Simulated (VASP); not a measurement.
Output of a VASP run:

File OUTCAR:
```
 ion  position               nearest neighbor table
   1  0.000  0.000  0.000-   2 2.17   2 2.17   2 2.17   2 2.17   2 2.17   2 2.17
   2  0.500  0.500  0.500-   1 2.17   1 2.17   1 2.17   1 2.17   1 2.17   1 2.17
  LATTYP: Found a body centered orthorhombic cell.
 ALAT       =     3.0417674060
 B/A-ratio  =     1.0151133501
 C/A-ratio  =     1.4249003147
 Subroutine PRICEL returns:
 Original cell was already a primitive cell.
 Subroutine GETGRP returns: Found  8 space group operations
The static configuration has the point symmetry D_2h.
The dynamic configuration has the point symmetry D_2h.
 Subroutine INISYM returns: Found  8 space group operations
 Subroutine IBZKPT returns following result:
 Found    428 irreducible k-points:

 Following reciprocal coordinates:
            Coordinates               Weight
  0.000000  0.000000  0.000000      1.000000
  0.071429  0.000000  0.000000      4.000000
  0.142857  0.000000 -0.000000      4.000000
  0.214286  0.000000  0.000000      4.000000
  0.285714 -0.000000 -0.000000      4.000000
  0.357143  0.000000  0.000000      4.000000
  0.428571  0.000000  0.000000      4.000000
  0.500000  0.000000  0.000000      2.000000
  0.000000  0.071429 -0.000000      4.000000
  0.071429  0.071429  0.000000      4.000000
  0.142857  0.071429  0.000000      8.000000
  0.214286  0.071429 -0.000000      8.000000
  0.285714  0.071429  0.000000      8.000000
  0.357143  0.071429 -0.000000      8.000000
  0.428571  0.071429  0.000000      8.000000
  0.500000  0.071429  0.000000      8.000000
 -0.428571  0.071429 -0.000000      8.000000
 -0.357143  0.071429  0.000000      8.000000
 -0.285714  0.071429 -0.000000      8.000000
 -0.214286  0.071429  0.000000      8.000000
 -0.142857  0.071429 -0.000000      8.000000
 -0.071429  0.071429 -0.000000      8.000000
  0.000000  0.142857  0.000000      4.000000
  0.071429  0.142857 -0.000000      8.000000
  0.142857  0.142857  0.000000      4.000000
  0.214286  0.142857  0.000000      8.000000
  0.285714  0.142857  0.000000      8.000000
  0.357143  0.142857 -0.000000      8.000000
  0.428571  0.142857 -0.000000      8.000000
  0.500000  0.142857 -0.000000      8.000000
 -0.428571  0.142857  0.000000      8.000000
 -0.357143  0.142857  0.000000      8.000000
 -0.285714  0.142857 -0.000000      8.000000
 -0.214286  0.142857 -0.000000      8.000000
 -0.142857  0.142857  0.000000      8.000000
 -0.071429  0.142857  0.000000      8.000000
  0.000000  0.214286 -0.000000      4.000000
  0.071429  0.214286 -0.000000      8.000000
  0.142857  0.214286  0.000000      8.000000
  0.214286  0.214286  0.000000      4.000000
   k-points           NKPTS =    428   k-points in BZ     NKDIM =    428   number of bands    NBANDS=     12
   number of dos      NEDOS =    301   number of ions     NIONS =      2
   total plane-waves  NPLWV =  13824
   dimension x,y,z NGX =    24 NGY =   24 NGZ =   24
   dimension x,y,z NGXF=    48 NGYF=   48 NGZF=   48
   ions per type =               1   1
   PREC   = accura    normal or accurate (medium, high low for compatibility)
   ISTART =      0    job   : 0-new  1-cont  2-samecut
   ICHARG =      2    charge: 1-file 2-atom 10-const
   ISPIN  =      1    spin polarized calculation?
   LNONCOLLINEAR =      F non collinear calculations
   LSORBIT =      F    spin-orbit coupling
   INIWAV =      1    electr: 0-lowe 1-rand  2-diag
   ENCUT  =  600.0 eV  44.10 Ry    6.64 a.u.   6.08  6.12  6.12*2*pi/ulx,y,z
   NELM   =    100;   NELMIN=  2; NELMDL= -5     # of ELM steps
   EDIFF  = 0.1E-06   stopping-criterion for ELM
   LREAL  =      F    real-space projection
   NLSPLINE    = F    spline interpolate recip. space projectors
   LMAXMIX     =    4 max onsite mixed and CHGCAR
   VOSKOWN=      0    Vosko Wilk Nusair interpolation
   EDIFFG = 0.1E-05   stopping-criterion for IOM
   NSW    =      0    number of steps for IOM
...
```

File OSZICAR:
```
       N       E                     dE             d eps       ncg     rms          rms(c)
DAV:   1     0.128148724549E+03    0.12815E+03   -0.92938E+03 10272   0.176E+03
DAV:   2    -0.133090919726E+02   -0.14146E+03   -0.13493E+03 10580   0.403E+02
DAV:   3    -0.237948781978E+02   -0.10486E+02   -0.10041E+02 13716   0.102E+02
DAV:   4    -0.243089967200E+02   -0.51412E+00   -0.51098E+00 13380   0.214E+01
DAV:   5    -0.243245412688E+02   -0.15545E-01   -0.15543E-01 14040   0.339E+00    0.187E+01
DAV:   6    -0.193798729617E+02    0.49447E+01   -0.32087E+01 12224   0.705E+01    0.719E+00
DAV:   7    -0.187478419063E+02    0.63203E+00   -0.48041E+00 12552   0.283E+01    0.491E+00
DAV:   8    -0.187120348990E+02    0.35807E-01   -0.14070E-01 10972   0.503E+00    0.302E+00
DAV:   9    -0.187122166216E+02   -0.18172E-03   -0.15783E-01 11260   0.506E+00    0.831E-01
DAV:  10    -0.187088291251E+02    0.33875E-02   -0.16841E-02 14712   0.189E+00    0.581E-01
DAV:  11    -0.187073070327E+02    0.15221E-02   -0.73771E-03 11016   0.133E+00    0.116E-01
DAV:  12    -0.187072972981E+02    0.97345E-05   -0.46098E-04 11212   0.327E-01    0.370E-02
DAV:  13    -0.187072820178E+02    0.15280E-04   -0.24879E-05 15380   0.672E-02    0.122E-02
DAV:  14    -0.187072797889E+02    0.22290E-05   -0.16202E-06 11200   0.114E-02    0.239E-03
DAV:  15    -0.187072797398E+02    0.49034E-07   -0.29185E-07 11940   0.704E-03
   1 F= -.18707280E+02 E0= -.18707300E+02  d E =0.614149E-04
```

File OUTCAR:
```
------------------------ aborting loop because EDIFF is reached ----------------------------------------
  FORCE on cell =-STRESS in cart. coord.  units (eV):
  Direction    XX          YY          ZZ          XY          YZ          ZX
  --------------------------------------------------------------------------------------
  Total       -0.0156504     -0.0113244     -0.0113244      0.0000000      0.3218292      0.0000000
  in kB       -1.2319370     -0.8914123     -0.8914123      0.0000000     25.3331354      0.0000000
  external PRESSURE =      -1.0049205 kB  Pullay stress =       0.0000000 kB
  volume of cell :       20.35
      direct lattice vectors                 reciprocal lattice vectors
     0.000000000  2.150854360  2.150854360    -0.230722270  0.232465763  0.232465763
     2.167107667 -0.016253308  2.167107667     0.230722270 -0.229004734  0.229004734
     2.167107667  2.167107667 -0.016253308     0.230722270  0.229004734 -0.229004734
 POSITION                                       TOTAL-FORCE (eV/Angst)
 -----------------------------------------------------------------------------------
      0.00000      0.00000      0.00000         0.000000      0.000000     -0.000000
      2.16711      2.15085      2.15085         0.000000     -0.000000      0.000000
 -----------------------------------------------------------------------------------
    total drift:                                0.000000     -0.000000     -0.000000
  FREE ENERGIE OF THE ION-ELECTRON SYSTEM (eV)
  ---------------------------------------------------
  free  energy   TOTEN  =       -18.7072797398 eV

  energy  without entropy=      -18.7073411548  energy(sigma->0) =      -18.70730021
```
(Selected blocks of OUTCAR.)

### POSCAR
```
TiC
1
    0.0000000000     2.1508543596     2.1508543596
    2.1671076671    -0.0162533075     2.1671076671
    2.1671076671     2.1671076671    -0.0162533075
Ti C
1 1
Direct
  0.0000000000   0.0000000000   0.0000000000
  0.5000000000   0.5000000000   0.5000000000
```

Problem. Write an INCAR and KPOINTS that could have produced this output.

Solution. One answer among several that fit: the input of the run itself, PBE GGA, plane waves, VASP's PBE PAW potentials (set 64).

INCAR:
```
PREC  =  Accurate
EDIFF  =  1E-7   ! SCF stop (eV)
LREAL  =  .FALSE.
SYSTEM  =  TiC
ISMEAR  =  1   ! Methfessel-Paxton
NELM  =  100   ! most electronic steps
SIGMA  =  0.1
LCHARG  =  .FALSE.
GGA  =  PE   ! PBE
ALGO  =  Normal   ! blocked Davidson
ENCUT  =  600   ! plane-wave cut-off (eV)
LASPH  =  .TRUE.
LMAXMIX  =  4   ! l cut-off of mixed one-centre charges
ISIF  =  2   ! forces and stress, cell fixed
LWAVE  =  .FALSE.
```

**KPOINTS**
```
Automatic mesh
0
Gamma
14 14 14
0 0 0
```

POTCAR, in this order: Ti_sv C (PBE.64 set). Program: vasp_std.

The compound is TiC in the rock salt structure. This cell was strained or had an atom moved on purpose.
